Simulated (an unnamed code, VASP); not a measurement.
# SnO2 in two plane-wave programs, part 2 of 2

Wanted: the spread between two codes on one cell, functional and k mesh. The structure shown is the start of the unnamed-code relaxation below; VASP solves that cell, so the two are compared at the walk's first step.

VASP 6.6.1 and the unnamed code.

So far. Step 3 (VASP: single point, PBE, start cell, pair 1): The run ends at a pressure of 0.73 GPa, with forces up to 0.26 eV/Å.

## (6) VASP: single point, PBE, start cell, pair 2

Level of this step: PBE; plane waves and PAW (Sn_d, O) (VASP).

The same cell, functional and mesh now go to VASP, with its own data sets.

File INCAR:

```
SYSTEM = SnO2
PREC = Accurate
ENCUT = 520
EDIFF = 1E-06
NELM = 120
ISMEAR = 0
SIGMA = 0.01
LREAL = .FALSE.
ALGO = Normal
GGA = PE
NBANDS = 19
LORBIT = 11
LWAVE = .FALSE.
LCHARG = .FALSE.
ISIF = 2
LDIPOL = .TRUE.
IDIPOL = 3
DIPOL = 0.5 0.5 0.353
LVHAR = .TRUE.
LASPH = .TRUE.
GGA_COMPAT = .FALSE.
EFERMI = MIDGAP
NELMDL = -8
KPAR = 2
```

File POSCAR:

```
SnO2
1.0
    3.1304587010      0.0000000000      0.0000000000
   -1.5652293505      2.7949038768      0.0000000000
    0.0000000000      0.0000000000     28.3080000000
Sn O
1 2
Direct
    0.0000000000      0.0000000000      0.3532570298
    0.3330669107      0.6661338214      0.3895096792
    0.6669329994      0.3338662226      0.3170043804
```

File KPOINTS:

```
Automatic mesh
0
Gamma
9 9 1
0 0 0
```

PAW data sets: Sn_d and O (PBE family, release 64).

On the command line:

```bash
> mpirun -np 2 vasp_std
```

Numbers of over 12 decimals in the logs are rounded to 6 here.

Output:

```text
[... set-up lines as in an earlier step ...]
 entering main loop
       N       E                     dE             d eps       ncg     rms          rms(c)
DAV:   1     0.234790499568E+03    0.23479E+03   -0.11688E+04  1126   0.112E+03
DAV:   2     0.129719648924E+02   -0.22182E+03   -0.21344E+03  1311   0.274E+02
DAV:   3    -0.204346695620E+02   -0.33407E+02   -0.33325E+02  1288   0.128E+02
DAV:   4    -0.211116718692E+02   -0.67700E+00   -0.67654E+00  1289   0.214E+01
[...]
DAV:  22    -0.181411354985E+02   -0.17909E-05   -0.21937E-08  1160   0.939E-04    0.221E-04
DAV:  23    -0.181411371437E+02   -0.16453E-05   -0.15368E-08   958   0.656E-04    0.989E-05
DAV:  24    -0.181411374965E+02   -0.35272E-06   -0.32024E-09  1118   0.507E-04
   1 F= -.18141137E+02 E0= -.18141137E+02  d E =0.000000E+00
```

OUTCAR, selected parts (step 6):

```text
  Total        2.6944039      0.9972646      0.2923622      0.0000000     -0.0495343      0.0000000
  in kB       17.4296733      6.4511473      1.8912450      0.0000000     -0.3204295      0.0000000
  external PRESSURE =       8.5906885 kB  Pullay stress =       0.0000000 kB

 POSITION                                       TOTAL-FORCE (eV/Angst)
 -----------------------------------------------------------------------------------
      0.00000      0.00000     10.00000         0.000000      0.000000      0.000000
     -0.00000      1.86178     11.02624         0.000000     -0.024179      0.169734
      1.56523      0.93312      8.97376        -0.000000      0.024179     -0.169734
 -----------------------------------------------------------------------------------
    total drift:                                0.000398     -0.000138      0.000213

  FREE ENERGIE OF THE ION-ELECTRON SYSTEM (eV)
  ---------------------------------------------------
  free  energy   TOTEN  =       -18.1411374965 eV

  energy  without entropy=      -18.1411374965  energy(sigma->0) =      -18.14113750

[... 3 further parts left out ...]
[key lines of the parts left out:]
E-fermi :  -4.9951
```

The run ends at a pressure of 0.86 GPa, with forces up to 0.17 eV/Å.

## (7) Differences

Forces (eV/Å; atoms numbered as in POSCAR):

```csv
atom,"unnamed code x, y, z","VASP x, y, z"
Sn1,"0.000, 0.000, 0.000","0.000, 0.000, 0.000"
O2,"0.000, -0.018, 0.108","0.000, -0.024, 0.170"
O3,"0.000, 0.018, -0.108","0.000, 0.024, -0.170"
```

The forces differ by 29 meV/Å r.m.s., which is 36.3 % of the r.m.s. force of 0.081 eV/Å (both taken over all components). Where the cell holds vacuum, a pressure given here is an average over it and none of the material.

## (8) the unnamed code: relaxation, PBE

The two programs are compared at the cell with which this relaxation starts, whose forces are those of its first step.

The structure compared here is the start of the unnamed-code relaxation; VASP solves that cell, so the two are compared at the walk's first step.

File input.yaml:

```yaml
crystal:
  lattice:
    - [3.2272770113, 0.0, 0.0]
    - [-1.6136385057, 2.7110567604, 0.0]
    - [0.0, 0.0, 28.308]
  atoms:
    - { symbol: Sn, position: [0.0, 0.0, 0.3532570298] }
    - { symbol: O, position: [0.3337012516, 0.6674025031, 0.3895092892] }
    - { symbol: O, position: [0.6662987484, 0.3325974969, 0.3170047704] }
  periodic: [true, true, false]
kpoints:
  mp_grid: { grid: [9, 9, 1] }
hamiltonian:
  xc: pbe
  pseudopotentials: { kind: paw, paw: { folder: soft_1 } }
scf:
  occupations: { method: fixed }
output:
  forces: true
  stress: true
  eigenvalues: true
relax:
  adjacent_minimum: "off"
  f_tol: 0.001
  max_steps: 60
```

On the command line:

```bash
> dft run input.yaml --threads 4 --pin off --max-ram 16384MiB --backend cpu --events-out ev --progress --plain --runs-dir out
```

Output:

```text
[...]
Crystal: 3 atoms, lattice volume = 247.676 Å³
Basis set: ecut = 420 eV, 4859 PW (Γ), exchange–correlation on 48×48×384 points (8 copies of the dense FFT grid, shifted against one another)
Bands: 17, of which v1, the nominal top of the filled ones, is band 13 counted from 1 (12 counted from 0)
Symmetry: 4 space group operations
[...]
--- Relaxed structure (4 steps of the walk, 4 accepted, 0 SCFs on fresh bases) ---
  F+E_penalty+E_count = -7158.58003755 eV   max|allowed force component| = 6.986e-5 eV/Å
  cell:  # Å, volume = 247.6761 Å³
    - [3.2272770113, 2.9760397799142795e-11, 0.0]
    - [-1.613638505675, 2.711057, 0.0]
    - [0.0, 0.0, 28.308]
  atoms:
    - { symbol: Sn, position: [0.0, 0.0, 0.3532570298] }
    - { symbol: O, position: [0.334081, 0.668162, 0.389780] }
    - { symbol: O, position: [0.665919, 0.331838, 0.316734] }
[key lines of the parts left out:]
SCF converged after 5 iterations
Free energy (F): -7158.580038 eV
Fermi energy:    -8.452873 eV
P = ½ c Tr σ = 2.6631 N/m
```

Run time: 8.2 s. Hardware: 4 threads of Arm Neoverse V2, shared host; peak memory 0.53 GiB.

## (9) VASP: single point, PBE, start cell, pair 3

The same cell, functional and mesh now go to VASP, with its own data sets.

INCAR is that of step 6.

File POSCAR:

```
SnO2
1.0
    3.2272770113      0.0000000000      0.0000000000
   -1.6136385057      2.7110567604      0.0000000000
    0.0000000000      0.0000000000     28.3080000000
Sn O
1 2
Direct
    0.0000000000      0.0000000000      0.3532570298
    0.3337012390      0.6674024780      0.3895092907
    0.6662989583      0.3325976103      0.3170047690
```

KPOINTS is that of step 6.

On the command line:

```bash
> mpirun -np 2 vasp_std
```

Output:

```text
[... set-up lines as in an earlier step ...]
 entering main loop
       N       E                     dE             d eps       ncg     rms          rms(c)
DAV:   1     0.239413929732E+03    0.23941E+03   -0.11779E+04  1110   0.112E+03
DAV:   2     0.136330132447E+02   -0.22578E+03   -0.21626E+03  1329   0.272E+02
DAV:   3    -0.203871422884E+02   -0.34020E+02   -0.33942E+02  1279   0.130E+02
DAV:   4    -0.211152918972E+02   -0.72815E+00   -0.72783E+00  1357   0.220E+01
[...]
DAV:  22    -0.181414522306E+02   -0.18557E-05   -0.24477E-08  1157   0.955E-04    0.238E-04
DAV:  23    -0.181414538505E+02   -0.16199E-05   -0.15243E-08   977   0.674E-04    0.109E-04
DAV:  24    -0.181414541932E+02   -0.34270E-06   -0.30131E-09  1115   0.397E-04
   1 F= -.18141454E+02 E0= -.18141454E+02  d E =0.000000E+00
```

Hardware: 2 MPI ranks of Intel Xeon 6975P-C (Granite Rapids), shared host.

Parts of OUTCAR (step 9):

```text
  Total        1.0248170      2.6644102      0.2935011     -0.0000000      0.0681703     -0.0000000
  in kB        6.6293791     17.2356486      1.8986121     -0.0000000      0.4409828     -0.0000000
  external PRESSURE =       8.5878799 kB  Pullay stress =       0.0000000 kB

 POSITION                                       TOTAL-FORCE (eV/Angst)
 -----------------------------------------------------------------------------------
      0.00000      0.00000     10.00000        -0.000000      0.000000      0.000000
     -0.00000      1.80937     11.02623        -0.000000      0.033339      0.170166
      1.61364      0.90169      8.97377         0.000000     -0.033339     -0.170166
 -----------------------------------------------------------------------------------
    total drift:                               -0.000564     -0.000273      0.000193

  FREE ENERGIE OF THE ION-ELECTRON SYSTEM (eV)
  ---------------------------------------------------
  free  energy   TOTEN  =       -18.1414541932 eV

  energy  without entropy=      -18.1414541932  energy(sigma->0) =      -18.14145419

[... 1 part as in an earlier step ...]

[... 2 further parts left out ...]
[key lines of the parts left out:]
E-fermi :  -4.9908
```

The run ends at a pressure of 0.86 GPa, with forces up to 0.17 eV/Å.

## (10) Comparison

Forces (eV/Å; atoms numbered as in POSCAR):

```csv
atom,"unnamed code x, y, z","VASP x, y, z"
Sn1,"0.000, 0.000, 0.000","0.000, 0.000, 0.000"
O2,"0.000, 0.027, 0.108","0.000, 0.033, 0.170"
O3,"0.000, -0.027, -0.108","0.000, -0.033, -0.170"
```

The forces differ by 29 meV/Å r.m.s., which is 35.8 % of the r.m.s. force of 0.082 eV/Å (both taken over all components). Where the cell holds vacuum, a pressure given here is an average over it and none of the material.

## (11) Results

```
r.m.s. force difference (single point, PBE, start cell, pair 1) : 28 meV/Å
r.m.s. force difference (single point, PBE, start cell, pair 2) : 29 meV/Å
r.m.s. force difference (single point, PBE, start cell, pair 3) : 29 meV/Å
```

The r.m.s. force difference is 29 meV/Å (single point, PBE, start cell, pair 2), beyond the 12 meV/Å picked in this series as the mark of a large difference. What causes the difference of the single point, PBE, start cell, pair 1 pair stays open here. What causes the difference of the single point, PBE, start cell, pair 2 pair stays open here. What causes the difference of the single point, PBE, start cell, pair 3 pair stays open here. 13 further pairs of this series are not shown here. Such differences can come from data sets, numerical settings and the points named under the comparisons, not from the functional's error against experiment.

[Lines on the potential files, build, host, timing and source positions are cut from VASP's logs without a mark.]

[Logs are printed without paths, hosts, clocks, repeated set-up lines and the standing remarks that a program may print on its own settings, such as how far it seeks lower states.]

[Hosts, paths, dates, database ids (printed as entryN), source tags and the programs' standing remarks are cut or masked in the printed files.]

[VASP runs that did not converge can be left out without a line of their own.]
